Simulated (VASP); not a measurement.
# MgCd2Te3 (R-3m) in VASP: a series of runs

One crystal, MgCd2Te3, is run at these levels: PBE; tasks: relaxation of cell and atoms.

All numbers are computed with VASP 6.6.1; they aren't measurements. Logs are shortened: lines on timing, memory, paths and dates and some standing lists are left out, and cuts for length are marked.

## (1) Starting point

It takes space group R-3m (No. 166, trigonal). The conventional cell has a = 6.027 Å, b = 6.027 Å, c = 15.972 Å, α = 90.00°, β = 90.00°, γ = 120.00°. Around Mg (site symmetry -3m) lie 6 Te at 3.18 Å and 6 Cd at 3.57 Å. Around Cd (site symmetry 3m) lie 9 Te at 3.55 to 3.86 Å and 3 Mg at 3.57 Å and 4 Cd at 3.75 to 3.82 Å. Te (site symmetry 2/m) is surrounded by 4 Te at 3.01 Å and 2 Mg at 3.18 Å.

The cell was built by a generator and needn't be a form met in nature.

## (2) Relaxation of cell and atoms, PBE

INCAR

```
PREC = Normal
ENCUT = 520
EDIFF = 1E-4
ISMEAR = 0
SIGMA = 0.15
LREAL = False
LASPH = True
NELM = 60
ALGO = Fast
ISIF = 3
LWAVE = False
LCHARG = False
GGA = PE
IBRION = 2
NSW = 24
EDIFFG = -0.08
```

KPOINTS

```
Automatic mesh
0
Gamma
  3 3 3
```

POSCAR

```
MgCd2Te3
1.0
    3.0136723100      1.7399445200      5.3239982900
   -3.0136723100      1.7399445200      5.3239982900
    0.0000000000     -3.4798890400      5.3239982900
Mg Cd Te
1 2 3
Direct
    0.0000000000      0.0000000000      0.0000000000
    0.6174087500      0.6174087500      0.6174087500
    0.3825912500      0.3825912500      0.3825912500
    0.5000000000      0.0000000000      0.0000000000
    0.0000000000      0.5000000000      0.0000000000
    0.0000000000      0.0000000000      0.5000000000
```

Potentials or basis: VASP PAW PBE potentials, release 64 (Mg, Cd, Te).

Run with:

```bash
$ cat potpaw_PBE.64/Mg/POTCAR potpaw_PBE.64/Cd/POTCAR potpaw_PBE.64/Te/POTCAR > POTCAR
$ mpirun -np 1 vasp_std > vasp.out
```

OUTCAR:

```text
PREC = Normal
   ENCUT = 520
   EDIFF = 1E-4
   ISMEAR = 0
   LREAL = False
   LASPH = True
   NELM = 60
   ISIF = 3
   GGA = PE
   IBRION = 2
   NSW = 24
   EDIFFG = -0.08

 ion  position               nearest neighbor table
   1  0.000  0.000  0.000-   4 3.18   5 3.18   5 3.18   4 3.18   6 3.18   6 3.18   3 3.57   2 3.57
                             3 3.57   2 3.57   3 3.57   2 3.57
   2  0.617  0.617  0.617-   6 3.55   6 3.55   4 3.55   5 3.55   5 3.55   4 3.55   1 3.57   1 3.57
                             1 3.57   3 3.75
   3  0.383  0.383  0.383-   6 3.55   6 3.55   4 3.55   5 3.55   4 3.55   5 3.55   1 3.57   1 3.57
                             1 3.57   2 3.75
   4  0.500  0.000  0.000-   5 3.01   5 3.01   6 3.01   6 3.01   1 3.18   1 3.18   3 3.55   2 3.55
                             2 3.55   3 3.55
   5  0.000  0.500  0.000-   4 3.01   4 3.01   6 3.01   6 3.01   1 3.18   1 3.18   3 3.55   2 3.55
                             3 3.55   2 3.55
   6  0.000  0.000  0.500-   4 3.01   5 3.01   5 3.01   4 3.01   1 3.18   1 3.18   3 3.55   2 3.55
                             3 3.55   2 3.55

  LATTYP: Found a trigonal (rhomboedric) cell.
 ALAT       =     6.3603919311
 COS(alpha) =     0.5509917761

  Lattice vectors:

 A1 = (   3.0136723100,   1.7399445200,   5.3239982900)
 A2 = (  -3.0136723100,   1.7399445200,   5.3239982900)
 A3 = (   0.0000000000,  -3.4798890400,   5.3239982900)

Analysis of symmetry for initial positions (statically):
=====================================================================
 Subroutine PRICEL returns:
 Original cell was already a primitive cell.

 Routine SETGRP: Setting up the symmetry group for a
 trigonal (rhombohedral) supercell.

 Subroutine GETGRP returns: Found 12 space group operations
 (whereof 12 operations were pure point group operations)
 out of a pool of 12 trial point group operations.

The static configuration has the point symmetry D_3d.

Analysis of symmetry for dynamics (positions and initial velocities):
=====================================================================
 Subroutine PRICEL returns:
 Original cell was already a primitive cell.

 Routine SETGRP: Setting up the symmetry group for a
 trigonal (rhombohedral) supercell.

 Subroutine GETGRP returns: Found 12 space group operations
 (whereof 12 operations were pure point group operations)
 out of a pool of 12 trial point group operations.

The dynamic configuration has the point symmetry D_3d.

 Subroutine INISYM returns: Found 12 space group operations
 (whereof 12 operations are pure point group operations),
 and found     1 'primitive' translations

----------------------------------------------------------------------------------------

                                     Primitive cell

  volume of cell :     167.5022

  direct lattice vectors                    reciprocal lattice vectors
     3.013672310  1.739944520  5.323998290     0.165910540  0.095788495  0.062609587
    -3.013672310  1.739944520  5.323998290    -0.165910540  0.095788495  0.062609587
     0.000000000 -3.479889040  5.323998290     0.000000000 -0.191576990  0.062609587

  length of vectors
     6.360391931  6.360391931  6.360391932     0.201548266  0.201548266  0.201548266

  position of ions in fractional coordinates (direct lattice)
     0.000000000  0.000000000  0.000000000
     0.617408750  0.617408750  0.617408750
     0.382591250  0.382591250  0.382591250
     0.500000000  0.000000000  0.000000000
     0.000000000  0.500000000  0.000000000
     0.000000000  0.000000000  0.500000000

  ion indices of the primitive-cell ions
   primitive index   ion index
                 1           1
                 2           2
                 3           3
                 4           4
                 5           5
                 6           6

----------------------------------------------------------------------------------------

 KPOINTS: Automatic mesh

Automatic generation of k-mesh.
 Grid dimensions read from file:
 generate k-points for:    3    3    3

 Generating k-lattice:

  Cartesian coordinates                     Fractional coordinates (reciprocal lattice)
     0.055303513  0.031929498  0.020869862     0.333333333  0.000000000  0.000000000
    -0.055303513  0.031929498  0.020869862     0.000000000  0.333333333  0.000000000
     0.000000000 -0.063858997  0.020869862     0.000000000  0.000000000  0.333333333

  Length of vectors
     0.067182755  0.067182755  0.067182755

  Shift w.r.t. Gamma in fractional coordinates (k-lattice)
     0.000000000  0.000000000  0.000000000

 Subroutine IBZKPT returns following result:
 ===========================================

 Found      6 irreducible k-points:

 Following reciprocal coordinates:
            Coordinates               Weight
  0.000000  0.000000  0.000000      1.000000
  0.333333 -0.000000  0.000000      6.000000
  0.333333  0.333333  0.000000      6.000000
 -0.333333  0.333333  0.000000      6.000000
  0.333333  0.333333  0.333333      2.000000
 -0.333333  0.333333  0.333333      6.000000
   k-points           NKPTS =      6   k-points in BZ     NKDIM =      6   number of bands    NBANDS=     26
   number of dos      NEDOS =    301   number of ions     NIONS =      6
   total plane-waves  NPLWV =  46656
   dimension x,y,z NGX =    36 NGY =   36 NGZ =   36
   dimension x,y,z NGXF=    72 NGYF=   72 NGZF=   72
   ions per type =               1   2   3
   NGX,Y,Z   is equivalent  to a cutoff of   9.41,  9.41,  9.41 a.u.
   NGXF,Y,Z  is equivalent  to a cutoff of  18.82, 18.82, 18.82 a.u.
 SYSTEM =  unknown system
   PREC   = normal    normal or accurate (medium, high low for compatibility)
   ISTART =      0    job   : 0-new  1-cont  2-samecut
   ICHARG =      2    charge: 1-file 2-atom 10-const
   ISPIN  =      1    spin polarized calculation?
   LNONCOLLINEAR =      F non collinear calculations
   LSORBIT =      F    spin-orbit coupling
   LASPH  =      T    aspherical Exc in radial PAW
   ENCUT  =  520.0 eV  38.22 Ry    6.18 a.u.  11.83 11.83 11.83*2*pi/ulx,y,z
   NELM   =     60;   NELMIN=  2; NELMDL= -5     # of ELM steps
   EDIFF  = 0.1E-03   stopping-criterion for ELM
   LREAL  =      F    real-space projection
   EDIFFG = -.8E-01   stopping-criterion for IOM
   NSW    =     24    number of steps for IOM
   IBRION =      2    ionic relax: 0-MD 1-quasi-New 2-CG
   NFREE  =      1    steps in history (QN), initial steepest desc. (CG)
   ISIF   =      3    stress and relaxation
   ISYM   =      2    0-nonsym 1-usesym 2-fastsym
   POTIM  = 0.5000    time-step for ionic-motion
   TEBEG  =    0.0;   TEEND  =   0.0 temperature during run
   PSTRESS=    0.0 pullay stress
   NELECT =      44.0000    total number of electrons
   NUPDOWN=      -1.0000    fix difference up-down
   EMIN   =  10.00;   EMAX   =-10.00  energy-range for DOS
   EFERMI =   0.00;   METHOD = LEGACY
   ISMEAR =     0;   SIGMA  =   0.15  broadening in eV -4-tet -1-fermi 0-gaus
   EFERMI_NEDOS =   21; number of points for ismear=-14 and -15
   IALGO  =     68    algorithm
   IMIX   =      4    mixing-type and parameters
     AMIX     =   0.40;   BMIX     =  1.00
     AMIX_MAG =   1.60;   BMIX_MAG =  1.00
  volume/ion in A,a.u.               =      27.92       188.39
  Fermi-wavevector in a.u.,A,eV,Ry     =   1.048461  1.981304 14.956477  1.099270
  Thomas-Fermi vector in A             =   2.183383
   LORBIT       =      0    0 simple, 1 ext, 2 COOP (PROOUT), +10 PAW based schemes
   GGA     = PE    functional components
   LHFCALC =     F    Hartree Fock is set to
   AEXX    =    0.0000 exact exchange contribution
   IVDW    =     0    specifies the selected vdW correction
   LEPSILON=     F    determine dielectric tensor
   LRPA    =     F    only Hartree local field effects (RPA)
 conjugate gradient relaxation of ions
 non-spin polarized calculation
 RMM-DIIS sequential band-by-band and
 Gauss-broadening in eV      SIGMA  =   0.15
  energy-cutoff  :      520.00
  volume of cell :      167.50
 maximum number of plane-waves:      4531
   NGX = 23   NGY = 23   NGZ = 23

--------------------------------------- Ionic step        1  -------------------------------------------

 number of electron      43.9999988 magnetization

 Free energy of the ion-electron system (eV)
  ---------------------------------------------------
  ext. energy  EPLUGINS =         0.00000000
  ---------------------------------------------------
  free energy    TOTEN  =       -10.85823891 eV

  energy without entropy =      -10.76591533  energy(sigma->0) =      -10.81207712

------------------------ aborting loop because EDIFF is reached ----------------------------------------

  FORCE on cell =-STRESS in cart. coord.  units (eV):
  Direction    XX          YY          ZZ          XY          YZ          ZX
  --------------------------------------------------------------------------------------
  -------------------------------------------------------------------------------------
  Total        8.2943780      8.2943780     -1.3993617      0.0000000      0.0000000      0.0000000
  in kB       79.3366427     79.3366427    -13.3850498      0.0000000      0.0000000      0.0000000
  external PRESSURE =      48.4294119 kB  Pullay stress =       0.0000000 kB
[... 101 lines left out ...]
  FREE ENERGIE OF THE ION-ELECTRON SYSTEM (eV)
  ---------------------------------------------------
  free  energy   TOTEN  =       -11.4471397527 eV

  energy  without entropy=      -11.3622756968  energy(sigma->0) =      -11.40470772

 E-fermi :   6.7251     XC(G=0): -10.6196

 val. band max:        6.6991753284   @ k =  -0.3333   0.3333   0.0000
 cond. band min:       6.9000141724   @ k =  -0.3333   0.3333   0.3333
 fundamental gap:      0.2008388439
 Fermi energy:         6.7251079953

 k-point     1 :       0.0000    0.0000    0.0000
  band No.  band energies     occupation
      1      -6.7999      2.00000
      2      -4.0102      2.00000
      3      -4.0102      2.00000
      4      -3.7982      2.00000
      5      -3.2011      2.00000
      6      -3.2011      2.00000
[... 163 lines left out ...]
     25      11.2514      0.00000
     26      11.5923      0.00000

 E-fermi :   5.4007     XC(G=0):  -9.9053

 val. band max:        5.2739419597   @ k =  -0.3333   0.3333   0.0000
 cond. band min:       5.4561301340   @ k =   0.3333   0.3333   0.3333
 fundamental gap:      0.1821881744
 Fermi energy:         5.4006814067

 k-point     1 :       0.0000    0.0000    0.0000
  band No.  band energies     occupation
      1      -7.5062      2.00000
      2      -5.1481      2.00000
      3      -5.1481      2.00000
      4      -3.7658      2.00000
      5      -3.5375      2.00000
      6      -3.5375      2.00000
[... 163 lines left out ...]
     25       8.3975      0.00000
     26       9.2135      0.00000

[... ionic steps 4 to 17 ...]

--------------------------------------- Ionic step       18  -------------------------------------------

 number of electron      43.9999954 magnetization

------------------------ aborting loop because EDIFF is reached ----------------------------------------
[... 75 lines left out ...]
--------------------------------------- Ionic step       20  -------------------------------------------

 number of electron      43.9999944 magnetization

 Free energy of the ion-electron system (eV)
  ---------------------------------------------------
  ext. energy  EPLUGINS =         0.00000000
  ---------------------------------------------------
  free energy    TOTEN  =       -13.22934227 eV

  energy without entropy =      -13.21338006  energy(sigma->0) =      -13.22136116

 E-fermi :   3.6746     XC(G=0):  -9.2236

 val. band max:        3.5049320701   @ k =  -0.3333   0.3333   0.0000
 cond. band min:       3.7194103222   @ k =   0.0000   0.0000   0.0000
 fundamental gap:      0.2144782521
 Fermi energy:         3.6746202728

 k-point     1 :       0.0000    0.0000    0.0000
  band No.  band energies     occupation
      1      -8.0823      2.00000
      2      -6.4307      2.00000
      3      -6.4307      2.00000
      4      -4.9691      2.00000
      5      -4.7504      2.00000
      6      -4.7504      2.00000
[... 196 lines left out ...]
  FREE ENERGIE OF THE ION-ELECTRON SYSTEM (eV)
  ---------------------------------------------------
  free  energy   TOTEN  =       -13.2293422675 eV

  energy  without entropy=      -13.2133800605  energy(sigma->0) =      -13.22136116

 reached required accuracy - stopping structural energy minimisation
```

Wall time 4.6 min (1 thread of Intel Xeon Platinum 8259CL at 2.50GHz (Skylake/Cascade Lake), shared host); peak memory 0.23 GiB.

What came out:

- Free energy: -13.2293 eV
- Relaxed volume: 29.72 Å³/atom
- Relaxed cell: a = 5.683 Å, b = 5.683 Å, c = 5.683 Å, α = 81.75°, β = 81.75°, γ = 81.75°
- Space group after relaxing (to 0.05 Å): R-3m (No. 166)
- Energy gained by relaxing: 395.2 meV/atom
- Ionic steps: 20
- Pressure after relaxing: 0.0 GPa
- Largest force after relaxing: 0.043 eV/Å
- Band gap on the k mesh: none (metal or under the smearing width)

Forces in eV/Å, atoms in the order of the input:
```
Mg   0.000  0.000  0.000
Cd   0.000  0.000  0.043
Cd   0.000  0.000 -0.043
Te   0.000  0.000  0.000
Te   0.000  0.000  0.000
Te   0.000  0.000  0.000
```

The path:
| step | energy change (eV) | largest force (eV/Å) | pressure (GPa) | volume (Å³) |
| --- | --- | --- | --- | --- |
| 1 | 0.0000 | 0.2825 | 4.84 | 167.50 |
| 2 | -0.5773 | 0.0916 | -0.74 | 188.44 |
| 3 | -0.5889 | 0.0539 | -1.68 | 194.54 |
| 4 | -0.7800 | 0.0047 | -1.34 | 189.32 |
| 5 | -1.5413 | 0.2077 | 0.40 | 172.11 |
| 6 | 2.1465 | 5.4561 | 31.82 | 130.52 |
| 7 | -1.8158 | 0.1184 | 1.69 | 165.83 |
| 8 | -1.8722 | 0.1211 | 6.79 | 153.77 |
| 9 | -1.9430 | 0.0309 | 4.34 | 158.65 |
| 10 | -1.9412 | 0.0056 | 5.24 | 157.42 |
| 11 | -1.9936 | 0.0368 | 5.26 | 157.49 |
| 12 | -2.0278 | 0.3290 | 5.92 | 157.46 |
| 13 | -2.1231 | 0.3131 | 5.00 | 160.34 |
| 14 | -2.3088 | 0.2483 | 2.07 | 169.19 |
| 15 | -2.3236 | 0.1536 | -1.43 | 187.78 |
| 16 | -2.3671 | 0.1926 | -0.25 | 179.40 |
| 17 | -2.3668 | 0.2021 | 0.30 | 177.68 |
| 18 | -2.3674 | 0.1931 | -0.02 | 178.49 |
| 19 | -2.3687 | 0.1359 | 0.05 | 178.45 |
| 20 | -2.3711 | 0.0434 | 0.01 | 178.34 |

Final structure:
```yaml
crystal:
  lattice:
    - [3.71892, 2.14712, 3.72233]
    - [-3.71892, 2.14712, 3.72233]
    - [0.00000, -4.29424, 3.72233]
  atoms:
    - { symbol: Mg, position: [0.00000, 0.00000, 0.00000] }
    - { symbol: Cd, position: [0.62330, 0.62330, 0.62330] }
    - { symbol: Cd, position: [0.37670, 0.37670, 0.37670] }
    - { symbol: Te, position: [0.50000, 0.00000, 0.00000] }
    - { symbol: Te, position: [0.00000, 0.50000, 0.00000] }
    - { symbol: Te, position: [0.00000, 0.00000, 0.50000] }
```

Levels at points of the mesh, in eV from the Fermi level:
| k point | band 18 | band 19 | band 20 | band 21 | band 22 | band 23 | band 24 | band 25 | band 26 |
| --- | --- | --- | --- | --- | --- | --- | --- | --- | --- |
| (0.00, 0.00, 0.00) | -2.00 | -1.38 | -1.38 | 0.04 | 0.13 | 0.13 | 0.90 | 2.41 | 2.41 |

Caveat: the k mesh is coarse (spacing up to 0.42 Å⁻¹), so the values aren't converged; the relaxation stopped at a loose force limit of 0.08 eV/Å, so its end isn't a converged minimum. Spin-orbit coupling is left out, which matters for the levels of Te.

[end of part 1 of 2]
